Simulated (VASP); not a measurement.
## VASP 6.6.1, PBEsol single-point calculation, Cu₂Te (distorted antifluorite)

INCAR

```
ISMEAR = -1
LASPH = .TRUE.
PREC = Accurate
LREAL = .FALSE.
LCHARG = .FALSE.
SIGMA = 0.02
IBRION = -1
ENCUT = 520
NELM = 120
NBANDS = 21
NSW = 0
GGA = PS
EDIFF = 1E-7
LWAVE = .FALSE.
ISIF = 2
```

KPOINTS

```
KPOINTS created by Atomic Simulation Environment
0
Gamma
6 6 6
0 0 0
```

POSCAR

```
Te Cu
 1.0000000000000000
     0.0191000000000000    3.1291000000000002    3.1154999999999999
     3.0434000000000001    0.0232000000000000    3.1113000000000000
     3.0137000000000000    3.0952000000000002    0.0529000000000000
 Te  Cu
   1   2
Cartesian
  3.0391778900000004  3.2809240300000004  6.0172990800000008
  1.5206511899999999  1.5676148700000001  1.6209179499999999
  4.6999026600000002  4.6701381000000000  4.7397988999999994
```

VASP ran with the recommended PBE PAW datasets (28 valence electrons in the cell).

Command

```
mpirun -np 1 vasp_std
```

From OUTCAR

```
k-points           NKPTS =    112   k-points in BZ     NKDIM =    112   number of bands    NBANDS=     21

   NELECT =      28.0000    total number of electrons

   dimension x,y,z NGX =    36 NGY =   32 NGZ =   32
   dimension x,y,z NGXF=    72 NGYF=   64 NGZF=   64

  energy-cutoff  :      520.00
  volume of cell :       57.78
      direct lattice vectors                 reciprocal lattice vectors
     0.019100000  3.129100000  3.115500000    -0.166640253  0.159486868  0.161814306
     3.043400000  0.023200000  3.111300000     0.164021768 -0.162474683  0.162178371
     3.013700000  3.095200000  0.052900000     0.167235949  0.163065086 -0.164802172

 k-points in reciprocal lattice and weights: KPOINTS created by Atomic Simulation Env
   0.00000000  0.00000000  0.00000000       0.005
   0.16666667  0.00000000  0.00000000       0.009
   0.33333333  0.00000000  0.00000000       0.009
   0.50000000  0.00000000 -0.00000000       0.005
  -0.00000000  0.16666667 -0.00000000       0.009
   0.16666667  0.16666667 -0.00000000       0.009
   0.33333333  0.16666667 -0.00000000       0.009
   0.50000000  0.16666667 -0.00000000       0.009
   ...

 E-fermi :   7.1519

 k-point     1 :       0.0000    0.0000    0.0000
  band No.  band energies     occupation
      1      -6.5031      2.00000
      2       1.9898      2.00000
      3       2.1981      2.00000
      4       2.2548      2.00000
      5       3.3813      2.00000
      6       3.4637      2.00000
      7       4.2544      2.00000
      8       4.2735      2.00000
      9       4.3153      2.00000
     10       4.6048      2.00000
     11       4.6283      2.00000
     12       6.6270      2.00000
     13       6.9947      1.99922
     14       7.1427      1.22515
     15       7.4274      0.00000
     16       9.4047      0.00000
     17       9.8188      0.00000
     18      10.0938      0.00000
     19      11.4332      0.00000
     20      14.3338      0.00000
     21      14.4774      0.00000

 k-point     2 :       0.1667    0.0000    0.0000
  band No.  band energies     occupation
      1      -6.3050      2.00000
      2       1.5837      2.00000
      3       2.2186      2.00000
      4       2.2951      2.00000
      5       3.4403      2.00000
      6       3.5174      2.00000
      7       4.1609      2.00000
      8       4.2067      2.00000
      9       4.2569      2.00000
     10       4.4946      2.00000
     11       4.5189      2.00000
     12       5.4760      2.00000
     13       6.5405      2.00000
     14       6.7258      2.00000
     15       8.0015      0.00000
     16       9.7893      0.00000
     17      10.3061      0.00000
     18      10.6746      0.00000
     19      12.8274      0.00000
     20      13.5051      0.00000
     21      13.7917      0.00000

 k-point     3 :       0.3333    0.0000    0.0000
  band No.  band energies     occupation
      1      -5.8361      2.00000
      2       0.5653      2.00000
      3       2.3295      2.00000
      4       2.3833      2.00000
      5       3.6103      2.00000
      6       3.6871      2.00000
      7       3.9580      2.00000
      8       4.0329      2.00000
      9       4.0882      2.00000
     10       4.2150      2.00000
     11       4.2868      2.00000
     12       4.4293      2.00000
     13       6.2898      2.00000
     14       6.3709      2.00000
     15       7.5756      0.00000
     16      10.5517      0.00000
     17      10.8132      0.00000
     18      12.2828      0.00000
     19      12.6824      0.00000
     20      14.0785      0.00000
     21      14.4055      0.00000

 k-point     4 :       0.5000    0.0000   -0.0000
  band No.  band energies     occupation
      1      -5.5469      2.00000
      2      -0.0182      2.00000
      3       2.3813      2.00000
      4       2.4479      2.00000
      5       3.7914      2.00000
      6       3.8429      2.00000
      7       3.8629      2.00000
      8       3.8914      2.00000
      9       3.9751      2.00000
     10       4.0173      2.00000
     11       4.0744      2.00000
     12       4.1794      2.00000
     13       6.1895      2.00000
     14       6.2612      2.00000
     15       7.4366      0.00000
     16      10.3849      0.00000
     17      10.8000      0.00000
     18      12.4252      0.00000
     19      14.1904      0.00000
     20      15.8651      0.00000
     21      16.0816      0.00000

 k-point     5 :      -0.0000    0.1667   -0.0000
  band No.  band energies     occupation
      1      -6.3116      2.00000
      2       1.8005      2.00000
      3       2.0463      2.00000
      4       2.2335      2.00000
      5       3.4464      2.00000
      6       3.5101      2.00000
      7       4.1426      2.00000
      8       4.2272      2.00000
      9       4.2607      2.00000
     10       4.4886      2.00000
     11       4.5168      2.00000
     12       5.4494      2.00000
     13       6.7618      2.00000
     14       6.8997      1.99999
     15       7.6733      0.00000
     16       9.9619      0.00000
     17      10.1733      0.00000
     18      10.3552      0.00000
     19      12.9393      0.00000
     20      13.6729      0.00000
     21      13.9111      0.00000

 k-point     6 :       0.1667    0.1667   -0.0000
  band No.  band energies     occupation
      1      -6.2484      2.00000
      2       1.5768      2.00000
      3       2.2010      2.00000
      4       2.2556      2.00000
      5       3.4153      2.00000
      6       3.5322      2.00000
      7       4.1420      2.00000
      8       4.1862      2.00000
      9       4.2630      2.00000
     10       4.3760      2.00000
     11       4.6102      2.00000
     12       5.7095      2.00000
     13       6.1185      2.00000
     14       6.1688      2.00000
     15       8.4157      0.00000
     16       9.0473      0.00000
     17      10.8905      0.00000
     18      11.1682      0.00000
     19      12.1932      0.00000
     20      13.7088      0.00000
     21      15.3346      0.00000

 k-point     7 :       0.3333    0.1667   -0.0000
  band No.  band energies     occupation
      1      -5.8670      2.00000
      2       0.8556      2.00000
      3       2.2069      2.00000
      4       2.3426      2.00000
      5       3.5006      2.00000
      6       3.6371      2.00000
      7       3.9543      2.00000
      8       4.0400      2.00000
      9       4.1103      2.00000
     10       4.2394      2.00000
     11       4.4657      2.00000
     12       4.7714      2.00000
     13       5.6493      2.00000
     14       5.7512      2.00000
     15       8.4682      0.00000
     16       9.8789      0.00000
     17      10.8729      0.00000
     18      11.7836      0.00000
     19      13.5452      0.00000
     20      14.5710      0.00000
     21      15.5138      0.00000

 k-point     8 :       0.5000    0.1667   -0.0000
  band No.  band energies     occupation
      1      -5.4877      2.00000
      2       0.2252      2.00000
      3       2.0018      2.00000
      4       2.4052      2.00000
      5       3.6794      2.00000
      6       3.7173      2.00000
      7       3.7748      2.00000
      8       3.9447      2.00000
      9       4.0307      2.00000
     10       4.1154      2.00000
     11       4.1930      2.00000
     12       4.2794      2.00000
     13       5.3977      2.00000
     14       5.7817      2.00000
     15       8.4137      0.00000
     16      10.1977      0.00000
     17      11.6609      0.00000
     18      12.3420      0.00000
     19      14.2822      0.00000
     20      14.9536      0.00000
     21      16.1016      0.00000

 k-point     9 :      -0.3333    0.1667   -0.0000
  band No.  band energies     occupation
      1      -5.5816      2.00000
      2       0.4236      2.00000
      3       1.9663      2.00000
      4       2.3508      2.00000
      5       3.6327      2.00000
      6       3.7377      2.00000
      7       3.8051      2.00000
      8       3.9144      2.00000
      9       4.0919      2.00000
     10       4.1510      2.00000
     11       4.1642      2.00000
     12       4.4414      2.00000
     13       5.2725      2.00000
     14       6.1473      2.00000
     15       8.5201      0.00000
     16      10.2024      0.00000
     17      11.4335      0.00000
     18      12.2627      0.00000
     19      13.6542      0.00000
     20      14.4350      0.00000
     21      15.6592      0.00000

 ...

  Total        0.0918134     -0.0132817     -0.3319634     -0.3706704     -0.6238008      0.2526541
  in kB        2.5457816     -0.3682713     -9.2046125    -10.2778699    -17.2966183      7.0055390
  external PRESSURE =      -2.3423674 kB  Pullay stress =       0.0000000 kB

 POSITION                                       TOTAL-FORCE (eV/Angst)
 -----------------------------------------------------------------------------------
      3.03918      3.28092      6.01730         0.313533     -0.425399      0.706020
      1.52065      1.56761      1.62092        -0.462346      0.384128     -0.484192
      4.69990      4.67014      4.73980         0.148813      0.041271     -0.221828
 -----------------------------------------------------------------------------------
    total drift:                               -0.000189      0.000258      0.000377

  FREE ENERGIE OF THE ION-ELECTRON SYSTEM (eV)
  ---------------------------------------------------
  free  energy   TOTEN  =       -11.5862641222 eV

  energy  without entropy=      -11.5859374486  energy(sigma->0) =      -11.58610079
```

```yaml
gap_between_bands_v_and_c_on_the_k_mesh: 0.03 eV
least_direct_gap_on_the_k_mesh: 0.28 eV
pressure: -0.2 GPa
largest_force: 0.88 eV/Å
```

Band v is the last that the valence electrons fill when counted band by band, and c is the next.

The run took about 2.5 min on one core of a shared host (Intel Xeon Platinum 8488C) and held 0.27 GiB at most.
